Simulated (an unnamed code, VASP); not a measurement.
# Cross-check of Si3Ge between VASP and the unnamed code

One calculation is typed for both programs; each brings its own data sets. How far apart do they land? The cell is generated by rule, not measured, and may not be a known phase. The cell is taken from a series of runs on this material, whose earlier steps may have relaxed, scaled, displaced or heated it; both programs get it as it stands.

Method: plane waves, with VASP 6.6.1 beside it; LDA, in the unnamed code.

The structure was built from a prototype and need not be the compound's stable phase.

In doubt: the program warns that the response may not be converged on this k-mesh, which bears on the force constants and all frequencies.

## (1) The starting structure

It takes space group R-3m (No. 166, trigonal). Conventional cell: a = 7.707 Å, b = 7.707 Å, c = 9.435 Å, α = 90.00°, β = 90.00°, γ = 120.00°. Si has 3 Si at 2.34 Å and 1 Ge at 2.37 Å nearest. Nearest to Ge lie 3 Si at 2.37 Å and 1 Ge at 2.41 Å. Farther neighbours are not listed.

## (2) the unnamed code: zone-centre phonons, LDA

The unnamed code runs on its PAW soft_1 files.

Second derivatives magnify differences that forces hide, and they need a tight electronic threshold.

The input, input.yaml:

```yaml
crystal:
  lattice:
    - [5.4489983641, -0.0009594723, -0.0009594723]
    - [-0.0009594723, 5.4489983641, -0.0009594723]
    - [-0.0009594723, -0.0009594723, 5.4489983641]
  atoms:
    - { symbol: Si, position: [0.50243579, 0.50243579, -0.0024935002] }
    - { symbol: Si, position: [0.50243579, -0.0024935002, 0.50243579] }
    - { symbol: Si, position: [-0.0024935002, 0.50243579, 0.50243579] }
    - { symbol: Si, position: [0.74756421, 0.74756421, 0.2524935002] }
    - { symbol: Si, position: [0.74756421, 0.2524935002, 0.74756421] }
    - { symbol: Si, position: [0.2524935002, 0.74756421, 0.74756421] }
    - { symbol: Ge, position: [-0.0027404658, -0.0027404658, -0.0027404658] }
    - { symbol: Ge, position: [0.2527404658, 0.2527404658, 0.2527404658] }
kpoints:
  mp_grid: { grid: [6, 6, 6] }
hamiltonian:
  xc: lda
  pseudopotentials: { kind: paw, paw: { folder: soft_1 }, xc_functional: pbe }
scf:
  occupations: { method: fixed }
output:
  eigenvalues: true
phonons:
  method: dfpt
  dielectric: true
  rigid_motions: translations
```

On the command line:

```sh
$ dft run input.yaml --threads 4 --pin off --max-ram 16384MiB --backend cpu --events-out ev --progress --plain --runs-dir out
```

Numbers of over 12 decimals in the logs are rounded to 6 here.

Log:

```text
Engine: dft, aarch64-unknown-linux-gnu
Pseudopotentials: kind: paw
Pseudopotential: Si, paw, valence charge 4, recommended cutoff 420 eV (normal), soft_1/Si.paw
Pseudopotential: Ge, paw, valence charge 14, recommended cutoff 420 eV (normal), soft_1/Ge.paw
Functional definition: SPW92
  exchange = slater_x
  correlation = pw_c
Crystal: 8 atoms, lattice volume = 161.789 Å³
Basis set: ecut = 420 eV, 3119 PW (Γ), exchange–correlation on 80×80×80 points (8 copies of the dense FFT grid, shifted against one another)
Bands: 34, of which v1, the nominal top of the filled ones, is band 26 counted from 1 (25 counted from 0)
Symmetry: 12 space group operations
k-points: 112 of 216 (irreducible under 1 space group operation, time reversal used)
Non-local potential: Si, projectors of the file, l = 0: 2, l = 1: 2, l = 2: 1
Non-local potential: Ge, projectors of the file, l = 0: 2, l = 1: 2, l = 2: 3, l = 3: 1
PAW form: soft (Blöchl's): semilocal exchange-correlation on the pseudo side does not see the compensation charge
PAW frozen core: Si, regenerated for the run's functional, and the local potential with it (the file was generated under x = pbe(κ = 0.804, μ = 0.219515), c = pbe(β = 0.066725))
PAW frozen core: Ge, regenerated for the run's functional, and the local potential with it (the file was generated under x = pbe(κ = 0.804, μ = 0.219515), c = pbe(β = 0.066725))
PAW one-centre angular grid: Si, 110 points (default); XC on 64 Gauss nodes
PAW one-centre angular grid: Ge, 590 points (default); XC on 64 Gauss nodes
Initial density: superposition of atomic densities (chi_scale 0.1, normalization cell, long waves kept (reshape's long-wave potential 0.01 eV rms))
Initial wavefunctions: pseudopotential atomic-orbital guess
Functional: x = slater, c = lda
SCF iter   1: F=—  HF=-12084.266523 eV  |F-HF|=—  |Δ(HF+E_count)|=         —  Δρ=4.48e-2  dr2=3.11e0  ethr=3.10e-3  ⟨swp⟩=5.0  Hψ=15153  notcnv=0  defer=493
preconditioner: auto → Resta (q_TF=auto, 2.258 Å⁻¹)  ε∞=5.0  [insulator: Δε(μ)=0.624 eV  Ē_g=8.209 eV  n_scr=26 (ndim 8)  ℏωp=16.5 eV  f_vac=0.000  ε∞_Penn≈5.0]
SCF iter   2: F=—  HF=-12083.632084 eV  |F-HF|=—  |Δ(HF+E_count)|=   6.34e-1  Δρ=2.58e-2  dr2=1.07e0  ethr=3.10e-3  ⟨swp⟩=2.0  Hψ=5001  notcnv=0  defer=596
SCF iter   3: F=—  HF=-12083.320566 eV  |F-HF|=—  |Δ(HF+E_count)|=   3.12e-1  Δρ=2.82e-3  dr2=1.28e-2  ethr=2.06e-3  ⟨swp⟩=2.8  Hψ=5957  notcnv=0  defer=614
SCF iter   4: F=—  HF=-12083.308178 eV  |F-HF|=—  |Δ(HF+E_count)|=   1.24e-2  Δρ=1.74e-3  dr2=5.00e-3  ethr=2.45e-5  ⟨swp⟩=3.0  Hψ=6791  notcnv=0  defer=671
SCF iter   5: F=—  HF=-12083.308570 eV  |F-HF|=—  |Δ(HF+E_count)|=   3.92e-4  Δρ=4.73e-4  dr2=4.56e-4  ethr=9.62e-6  ⟨swp⟩=2.2  Hψ=6623  notcnv=0  defer=671
SCF iter   6: F=—  HF=-12083.308714 eV  |F-HF|=—  |Δ(HF+E_count)|=   1.45e-4  Δρ=6.38e-5  dr2=7.13e-6  ethr=8.77e-7  ⟨swp⟩=2.1  Hψ=5253  notcnv=0  defer=625
SCF iter   7: F=—  HF=-12083.308718 eV  |F-HF|=—  |Δ(HF+E_count)|=   3.67e-6  Δρ=7.23e-6  dr2=5.40e-8  ethr=1.37e-8  ⟨swp⟩=2.9  Hψ=6725  notcnv=0  defer=499
SCF iter   8: F=—  HF=-12083.308717 eV  |F-HF|=—  |Δ(HF+E_count)|=   1.03e-6  Δρ=1.07e-6  dr2=1.11e-9  ethr=1.04e-10  ⟨swp⟩=2.9  Hψ=7688  notcnv=0  defer=399
SCF iter   9: F=-12083.308717 eV  HF=-12083.308717 eV  |F-HF|=1.82e-12  |Δ(HF+E_count)|=  8.99e-10  Δρ=2.03e-7  dr2=7.86e-11  ethr=1.00e-12  ⟨swp⟩=16.4  Hψ=27894  notcnv=0
SCF 1 converged in 9 iterations: F = -12083.308717 eV  dr2 = 7.86e-11
  greatest PAW one-centre occupation: 0.998 electrons in one spin orbital (limit 2), on the Ge atom at site 7 (counted from 0), in its partial waves of l = 2
NSCF: frozen V_eff on 94 k-points
DFPT response loops at Γ: preconditioner auto → Resta (q_TF=auto, 2.258 Å⁻¹)  ε∞=14.2 (no band partly filled); β = 1.00, the filter's whole step (`scf.mixing.beta` (0.50) is not read by the response loops at its default; to damp them type it under 1.00, their step now; it binds the ground state too); Broyden in place of MSR1
── the response to a field inside a basis, on 8×8×8 k-points: an SCF that follows is theirs, and a resumed run solves both again ──
Bands: 27, of which v1, the nominal top of the filled ones, is band 26 counted from 1 (25 counted from 0)
k-points: 60
Initial density: handed on by an earlier stage of this run
Initial wavefunctions: pseudopotential atomic-orbital guess (no wavefunctions were taken with the density)
Eigensolver: Dense (60 Hₖ)
SCF iter   1: F=—  HF=-12083.251087 eV  |F-HF|=—  |Δ(HF+E_count)|=         —  Δρ=1.94e-4  dr2=3.69e-5  ethr=1.00e-1
preconditioner: auto → Resta (q_TF=auto, 2.258 Å⁻¹)  ε∞=7.0  [insulator: Δε(μ)=0.449 eV  Ē_g=6.741 eV  n_scr=26 (ndim 8)  ℏωp=16.5 eV  f_vac=0.000  ε∞_Penn≈7.0]
SCF iter   2: F=—  HF=-12083.251083 eV  |F-HF|=—  |Δ(HF+E_count)|=   4.06e-6  Δρ=1.15e-4  dr2=1.34e-5  ethr=7.10e-8
SCF iter   3: F=—  HF=-12083.251082 eV  |F-HF|=—  |Δ(HF+E_count)|=   1.12e-6  Δρ=1.48e-5  dr2=2.86e-7  ethr=2.57e-8
SCF iter   4: F=-12083.251082 eV  HF=-12083.251082 eV  |F-HF|=1.87e-9  |Δ(HF+E_count)|=   3.21e-7  Δρ=4.72e-6  dr2=4.23e-8  ethr=5.51e-10
SCF 1 converged in 4 iterations: F = -12083.251082 eV  dr2 = 4.23e-8
DFPT response loops at Γ: preconditioner auto → Resta (q_TF=auto, 2.258 Å⁻¹)  ε∞=11.6 (no band partly filled); β = 1.00, the filter's whole step (`scf.mixing.beta` (0.50) is not read by the response loops at its default; to damp them type it under 1.00, their step now; it binds the ground state too); Broyden in place of MSR1
WARN: field response: ε∞ stands inside a basis, on 8×8×8 points; the force constants stand on the 6×6×6 k-mesh, whose period is 10.23 times the interband length at k = (-0.5000, -0.5000, -0.5000), direct gap 1.710 eV, under 14: take them and everything formed from them as unconverged, and compare with a denser kpoints.mp_grid
SCF converged after 9 iterations
Free energy (F): -12083.308717 eV
Harris-Foulkes:  -12083.308717 eV  (|F-HF|=1.82e-12)
Internal energy: -12083.308717 eV  (E = F + TS)
E sigma→0 (E₀):  -12083.308717 eV
Fermi energy:    6.859271 eV
--- Per-component energies (eV) ---
  E_band       = -299.264098
  E_kinetic    = 433.028879
  E_local      = -5647.315485  (includes V_loc(G=0)·N_el)
  E_nonlocal   = 586.389945
  E_hartree    = 2677.353555
  E_xc         = -479.924888
  E_vxc        = -420.968469  (∫ρ·V_xc dr)
  E_paw        = -6780.127067  (= ΣΔE_a)
  E_vpaw       = -605.106594  (= ΣTr[D̂ρ^β])
  E_aug_tail   = 0.000253  (compensation charges beyond the density's cutoff)
  E_ewald      = -2877.036548
  E_core_change = 4.322638  (= ΣΔE_core)
  E_smearing   = -0.000000  (= −TS)
  E_closure    = 0.000000  (closes the sum)
  Σ components = -12083.308717   (vs F -12083.308717, Δ=0.00e0)
--- Band table (eV; the first three rows and the last of 112) ---
  k-point 0: bands = [... 22 lower, 3.9493, 6.8508, 6.8593, 6.8593, 7.1574, 7.2345, 7.6171, 7.6171, ... 4 higher]
  k-point 1: bands = [... 22 lower, 4.0229, 6.0459, 6.4247, 6.4390, 7.2679, 7.7581, 8.0388, 8.1776, ... 4 higher]
  k-point 2: bands = [... 22 lower, 4.3601, 4.6177, 5.6335, 5.6509, 7.4475, 8.4412, 8.7692, 9.4765, ... 4 higher]
  k-point 111: bands = [... 22 lower, 5.6047, 5.7025, 5.7025, 5.8557, 7.5661, 8.0367, 8.2755, 8.2755, ... 4 higher]
--- Phonons (Γ-DFPT): 3 representative perturbations + reference, on 112 of 216 k-points (Σ response iterations 10) ---
  k mesh reduced under 1 symmetry operation, with k and −k counted as one. Each operation leaves every solved perturbation unchanged. A smaller set is not considered because the run solves the response to a homogeneous field
  ASR residual: 8.527e-5 → 0.000e0 eV/Å²; symmetrization residual: 2.095e-6 eV/Å²
  ASR residual per site (eV/Å²): 2.23e-5 2.23e-5 2.23e-5 2.23e-5 2.23e-5 2.23e-5 8.53e-5 8.53e-5
  Γ frequencies (cm⁻¹): 0.00 0.00 0.00 98.98 101.80 101.80 128.12 128.12 141.41 269.92 333.55 333.55 344.36 344.36 369.52 420.06 432.82 432.82 438.61 438.61 453.24 487.87 487.87 498.06
  ε∞ (high-frequency dielectric tensor):
       14.435443    -0.031548    -0.031548
       -0.031548    14.435443    -0.031548
       -0.031548    -0.031548    14.435443
  ε⁰ (static dielectric tensor: ions relaxed, cell fixed):
       14.438875    -0.032821    -0.032821
       -0.032821    14.438875    -0.032821
       -0.032821    -0.032821    14.438875
  ε⁰ − ε∞ (ionic part):
        0.003432    -0.001274    -0.001274
       -0.001274     0.003432    -0.001274
       -0.001274    -0.001274     0.003432
  softest optical mode at Γ: 98.98 cm⁻¹; the repairs (sum rule, projections) moved no ω² at Γ by more than (1.05 cm⁻¹)²
  Born effective charges Z* (e; rows j = field, columns β = displacement):
    site 0:
        -0.05626    0.04393   -0.03452
         0.04393   -0.05626   -0.03452
        -0.02658   -0.02658    0.10465
    site 1:
        -0.05626   -0.03452    0.04393
        -0.02658    0.10465   -0.02658
         0.04393   -0.03452   -0.05626
    site 2:
         0.10465   -0.02658   -0.02658
        -0.03452   -0.05626    0.04393
        -0.03452    0.04393   -0.05626
    site 3:
        -0.05626    0.04393   -0.03452
         0.04393   -0.05626   -0.03452
        -0.02658   -0.02658    0.10465
    site 4:
        -0.05626   -0.03452    0.04393
        -0.02658    0.10465   -0.02658
         0.04393   -0.03452   -0.05626
    site 5:
[...]
site 6:
[...]
site 7:
[...]
Z* charge neutrality: 5.630e-3 e pre-enforcement
  solved inside a basis spanned on kpoints, on 8×8×8 k-points transformed towards the longest dipole: ε∞ is read to err by 5.0e-2, Z* by 1.7e-2 e (field_mesh: kpoints solves on kpoints); Z* is corrected for what the basis lacks
  optical modes at Γ without the LO–TO term, one row a degenerate level:
      ω (cm⁻¹)  modes    IR ((D/Å)²/amu)
[...]
optical modes at Γ + LO–TO along q̂ = [1.0000, 0.0000, 0.0000]:
      ω (cm⁻¹)  modes    IR ((D/Å)²/amu)
[...]
optical modes at Γ + LO–TO along q̂ = [0.0000, 1.0000, 0.0000]:
      ω (cm⁻¹)  modes    IR ((D/Å)²/amu)
[...]
optical modes at Γ + LO–TO along q̂ = [0.0000, 0.0000, 1.0000]:
      ω (cm⁻¹)  modes    IR ((D/Å)²/amu)
[...]
369.53      1             0.0081
        420.06      1             0.0000
        432.82      1             0.0564
        432.86      1             0.0564
        438.61      2             0.0000
        453.24      1             0.0000
        487.87      2             0.0000
        498.06      1             0.0000
```

Wall time 2.1 min (4 threads of Arm Neoverse V2, shared host); peak memory 2.6 GiB.

(Part 1 of 3 ends here.)

[Lines on the potential files, build, host, timing and source positions are cut from VASP's logs without a mark.]

[Logs are printed without paths, hosts, clocks, repeated set-up lines and the standing remarks that a program may print on its own settings, such as how far it seeks lower states.]

[Hosts, paths, dates, database ids (printed as entryN), source tags and the programs' standing remarks are cut or masked in the printed files.]

[VASP runs that did not converge can be left out without a line of their own.]
